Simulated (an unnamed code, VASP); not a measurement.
# Two plane-wave programs on MgAs2C

Contents of INCAR:

```
SYSTEM = MgAs2C
PREC = Accurate
ENCUT = 520
EDIFF = 1E-7
ISMEAR = -1
SIGMA = 0.02
LREAL = .False.
LASPH = .True.
NELM = 100
ALGO = Fast
ISIF = 2
LWAVE = .False.
LCHARG = .False.
GGA = PE
NBANDS = 16
```

The input KPOINTS:

```
Automatic mesh
0
Gamma
  6 6 6
  0 0 0
```

File POSCAR:

```
MgAs2C
1.0
    1.5390595468      0.8885764436      8.7365915422
   -1.5390595468      0.8885764436      8.7365915422
    0.0000000000     -1.7771528874      8.7365915421
Mg C As
1 1 2
Direct
    0.9736400220     -0.0263599780     -0.0263599780
    0.4946589902      0.4946589902      0.4946589902
    0.4188659005      0.4188659005      0.4188659005
    0.8628350872      0.8628350872      0.8628350872
```

Input for the unnamed code:

```yaml
crystal:
  lattice:
    - [1.5390595468, 0.8885764436, 8.7365915422]
    - [-1.5390595468, 0.8885764436, 8.7365915422]
    - [0.0, -1.7771528874, 8.7365915421]
  atoms:
    - { symbol: Mg, position: [0.973640022, -0.026359978, -0.026359978] }
    - { symbol: C, position: [0.4946589902, 0.4946589902, 0.4946589902] }
    - { symbol: As, position: [0.4188659005, 0.4188659005, 0.4188659005] }
    - { symbol: As, position: [0.8628350872, 0.8628350872, 0.8628350872] }
kpoints:
  mp_grid: { grid: [6, 6, 6] }
hamiltonian:
  xc: pbe
scf:
  occupations: { method: fermi_dirac, width: 0.02 }
  n_extra_bands: 5
output:
  forces: true
  stress: true
  eigenvalues: true
```

The cell was built by a generator and needn't be a form met in nature.

Alike in both runs: task single point; functional PBE; k mesh 6 × 6 × 6; occupations fermi-dirac, width 0.02 eV; no spin polarisation.

|  | VASP | unnamed code |
| --- | --- | --- |
| version | VASP 6.6.1 | unnamed code |
| potentials or method | VASP PAW PBE potentials, release 64 (Mg, C, As) | plane waves, PAW |
| plane-wave cutoff (eV) | 520 | 420 |
| valence electrons in the cell | 16 | 44 |

The unnamed code gave:

- pressure (GPa): 1.6
- largest component of the traceless stress (GPa): 0.91
- rms of the force components (eV/Å): 0.113

Task: Which values does VASP return?

Result: Pressure (GPa): 2.0; largest component of the traceless stress (GPa): 0.78; rms of the force components (eV/Å): 0.153.

Atom by atom the forces differ by 0.041 eV/Å (rms over components). The two sets of potentials don't hold the same shells in valence.

Caveats: the k mesh is coarse (spacing up to 0.39 Å⁻¹), so the values aren't converged.

How long it took:

- unnamed code: 1.4 s of wall time on 4 threads of an Arm Neoverse V2, started by `dft run input.yaml --threads 4 --pin off --max-ram 3686MiB --backend cpu --events-out ev --progress --plain --runs-dir out`.

Each run was timed once on a shared host, so it is rough. A run may also have computed things that aren't shown. The unnamed code was a development build. These times show the scale of the cost.
